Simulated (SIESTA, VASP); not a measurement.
VASP input:

**POSCAR**
```
PbTiO3
1
    4.0331230000     0.0000000000     0.0000000000
    0.0000000000     4.0331230000     0.0000000000
    0.0000000000     0.0000000000     4.0331230000
Ti Pb O
1 1 3
Direct
  0.5000000000   0.5000000000   0.5000000000
  0.0000000000   0.0000000000   0.0000000000
  0.5000000000   0.0000000000   0.5000000000
  0.0000000000   0.5000000000   0.5000000000
  0.5000000000   0.5000000000   0.0000000000
```

INCAR:
```
ALGO = Normal
EDIFF = 1E-6
ENCUT = 400
GGA = PE
ISIF = 2
ISMEAR = -1
LASPH = .TRUE.
LCHARG = .FALSE.
LMAXMIX = 4
LREAL = .FALSE.
LWAVE = .FALSE.
NELM = 100
PREC = Accurate
SIGMA = 0.01
SYSTEM = PbTiO3
```

KPOINTS:
```
Automatic mesh
0
Gamma
2 2 2
0 0 0
```

POTCAR, in this order: Ti_sv Pb_d O (PBE.64 set). Program: vasp_std.

### Question
Write an input for SIESTA that does the same calculation.

### Answer
One input that does it (GGA PBE, numerical atomic orbitals DZP, PseudoDojo PBE standard norm-conserving potentials (rewritten from UPF to PSML)):
```
# files in the folder: Ti.psml Pb.psml O.psml (PseudoDojo PBE standard)
SystemName  PbTiO3
SystemLabel PbTiO3

NumberOfAtoms                5
NumberOfSpecies              3
%block ChemicalSpeciesLabel
  1 22 Ti
  2 82 Pb
  3 8 O
%endblock ChemicalSpeciesLabel
LatticeConstant              1.0 Bohr
%block LatticeVectors
     7.621497897    0.000000000    0.000000000
     0.000000000    7.621497897    0.000000000
     0.000000000    0.000000000    7.621497897
%endblock LatticeVectors
AtomicCoordinatesFormat      ScaledCartesian
%block AtomicCoordinatesAndAtomicSpecies
     3.810748948    3.810748948    3.810748948  1
     0.000000000    0.000000000    0.000000000  2
     3.810748948    0.000000000    3.810748948  3
     0.000000000    3.810748948    3.810748948  3
     3.810748948    3.810748948    0.000000000  3
%endblock AtomicCoordinatesAndAtomicSpecies

XC.functional                GGA
XC.authors                   PBE
PAO.BasisSize                DZP
PAO.EnergyShift              0.01 Ry
MeshCutoff                   400 Ry
%block kgrid.MonkhorstPack
    2   0   0  0.0
    0   2   0  0.0
    0   0   2  0.0
%endblock kgrid.MonkhorstPack
OccupationFunction           FD
ElectronicTemperature        0.01 eV

MaxSCFIterations             150
SCF.Mixer.Method             Pulay
SCF.Mixer.Weight             0.1
SCF.Mixer.History            6
SCF.DM.Tolerance             1.0E-05
Diag.ParallelOverK           true
WriteForces                  true
Charge.Mulliken              end
```
The two runs describe the same crystal, functional and task. Each code takes its own potentials, basis and convergence tests.

The structure is a typed PbTiO3 crystal. The cell was not relaxed at this level, and it may have been scaled.
